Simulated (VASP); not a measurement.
These are PBEsol GGA, VASP's PBE PAW potentials (set 64) (plane waves; VASP 6.6.1) values and carry that method's errors.

Gaps are without spin-orbit coupling.

```yaml
volume_per_atom: 28.37 Å³/atom
band gap (over mesh and band path): 0.17 eV
smallest direct gap (over mesh and band path): 0.17 eV
hill_bulk_modulus: 53.8 GPa
hill_shear_modulus: 30.4 GPa
```

Question: Which relaxed crystal gives these values?
(A) K2S, Fm-3m (225)
(B) ZnSe, F-43m (216)
(C) PbSe, Fm-3m (225)
(D) CsAu, Pm-3m (221)

Answer: C, PbSe, Fm-3m (225)
